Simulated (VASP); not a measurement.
# In₈C: nudged elastic band

In₈C, defect, 9 atoms in the cell. PBE, nudged elastic band; PAW potentials In_d, C (PBE set).

Path: an interstitial C atom hops to the next site of its kind; Moving images: 1.

## Input

INCAR.step1:
```
  ALGO = Normal
  EDIFF = 1E-6
  EDIFFG = -0.02
  ENCUT = 400
  IBRION = 2
  ISIF = 2
  ISMEAR = 1
  KPAR = 8
  LASPH = True
  LCHARG = False
  LREAL = False
  LWAVE = False
  NELM = 100
  NSW = 100
  POTIM = 0.5
  PREC = Normal
  SIGMA = 0.1
```

INCAR.step3, as INCAR.step1 but for:
```
- EDIFFG = -0.02
- IBRION = 2
- ISIF = 2
- POTIM = 0.5
+ EDIFFG = -0.05
+ IBRION = 1
+ IMAGES = 1
+ POTIM = 0.3
+ SPRING = -5
```

KPOINTS:
```
k-points
0
Gamma
  6 6 6
```

00/POSCAR:
```
In8C
1.0
   -5.0032271730      2.8886145552      5.5091429200
    5.0032271730     -2.8886145552      5.5091429200
    1.6677423910      2.8886145552     -5.5091429200
In C
8 1
Direct
    0.5305350688      0.6997717516      0.4882545575
    0.0422805112      0.2115171939      0.5117454425
    0.0496952111      0.7059664875      1.0000000000
    0.5371316513      0.2041714009      0.0000000000
    0.4694649312      0.3002282484      0.5117454425
    0.9577194888      0.7884828060      0.4882545575
    0.9503047889      0.2940335124      0.0000000000
    0.4628683486      0.7958285990      0.0000000000
    1.0000000000      0.0000000000      0.0000000000
```

01/POSCAR:
```
In8C
1.0
   -5.0032271730      2.8886145552      5.5091429200
    5.0032271730     -2.8886145552      5.5091429200
    1.6677423910      2.8886145552     -5.5091429200
In C
8 1
Direct
    0.5178733933      0.7019957835      0.4430676517
    0.0747845189      0.2588758126      0.5568588223
    0.0737510148      0.7025982378      0.9999957376
    0.5545033274      0.2210544624     -0.0003795271
    0.4773488176      0.3091764013      0.5050554550
    0.9722727908      0.8040989256      0.4949232884
    0.9652869578      0.3031121895     -0.0000012021
    0.4739295139      0.8115798114      0.0000005503
    0.8902496655     -0.1124916245      0.0004792239
```

02/POSCAR:
```
In8C
1.0
   -5.0032271730      2.8886145552      5.5091429200
    5.0032271730     -2.8886145552      5.5091429200
    1.6677423910      2.8886145552     -5.5091429200
In C
8 1
Direct
    0.5662958518      0.7354866860      0.4882840943
    0.0780117574      0.2472025915      0.5117159057
    0.0718025766      0.7280240480      1.0000000000
    0.5736136905      0.2406701744      0.0000000000
    0.4775437981      0.3083529639      0.4882840943
    0.9892597038      0.8200688696      0.5117159057
    0.9819418650      0.3148853810      0.0000000000
    0.4837529789      0.8275315074      0.0000000000
    0.7777777778     -0.2222222222      0.0000000000
```

POSCAR.step1:
```
In8C
1.0
   -5.0032271730      2.8886145552      5.5091429200
    5.0032271730     -2.8886145552      5.5091429200
    1.6677423910      2.8886145552     -5.5091429200
In C
8 1
Direct
    0.5416666666      0.7083333334      0.5000000000
    0.0416666666      0.2083333333      0.5000000000
    0.0416666667      0.7083333333      0.0000000000
    0.5416666666      0.2083333333      0.0000000000
    0.4583333334      0.2916666666      0.5000000000
    0.9583333334      0.7916666666      0.5000000000
    0.9583333333      0.2916666666      0.0000000000
    0.4583333333      0.7916666666      0.0000000000
    0.0000000000      0.0000000000      0.0000000000
```

POSCAR.step2:
```
In8C
1.0
   -5.0032271730      2.8886145552      5.5091429200
    5.0032271730     -2.8886145552      5.5091429200
    1.6677423910      2.8886145552     -5.5091429200
In C
8 1
Direct
    0.5416666666      0.7083333334      0.5000000000
    0.0416666666      0.2083333333      0.5000000000
    0.0416666667      0.7083333333      0.0000000000
    0.5416666666      0.2083333333      0.0000000000
    0.4583333334      0.2916666666      0.5000000000
    0.9583333334      0.7916666666      0.5000000000
    0.9583333333      0.2916666666      0.0000000000
    0.4583333333      0.7916666666      0.0000000000
   -0.2500000000     -0.2500000000      0.0000000000
```

Commands (each step's output is kept before the next begins):
```
cat potpaw_PBE.64/In_d/POTCAR potpaw_PBE.64/C/POTCAR > POTCAR
cp INCAR.step1 INCAR
cp POSCAR.step1 POSCAR
mpirun -np 8 vasp_std > vasp.out
cp POSCAR.step2 POSCAR
mpirun -np 8 vasp_std > vasp.out
# 00 and 02 hold the relaxed ends, the second shifted as a whole so that the mean position stays; the images between are interpolated (pair-distance (IDPP))
cp INCAR.step3 INCAR
mpirun -np 8 vasp_std > vasp.out
```

## Result

- Barrier (eV): 0.924
- Barrier of the reverse step (eV): 0.924
- Energy of the second end over the first (eV): 0.000
- Top of the path (share of its length): 0.50
- Length of the path (Å): 2.69
- Steps of the band: 7
- Ionic steps, all stages: 37
- Electronic steps, all stages: 255

Energy along the relaxed band:

| Image | Distance along the path (Å) | Energy above the first end (eV) | Slope along the path (eV/Å) | Largest force across the path (eV/Å) |
|---|---|---|---|---|
| 0 | 0.000 | 0.000 | relaxed end |  |
| 1 | 1.347 | 0.924 | -0.003 | 0.049 |
| 2 | 2.693 | -0.000 | relaxed end |  |

The two ends have the same energy within 0.01 eV.

Limits: the cell holds 9 atoms, so the vacancy or interstitial meets its own images and the barrier isn't that of a lone defect; the middle image stays on the straight, symmetric line between the sites; a way around it wasn't tried; a single image in the middle can't show two humps with a dip between them, and says nothing of the springs.

VASP 6.6.1 took 834 s on 8 cores (Intel Xeon 6975P-C (Granite Rapids)), a shared host.
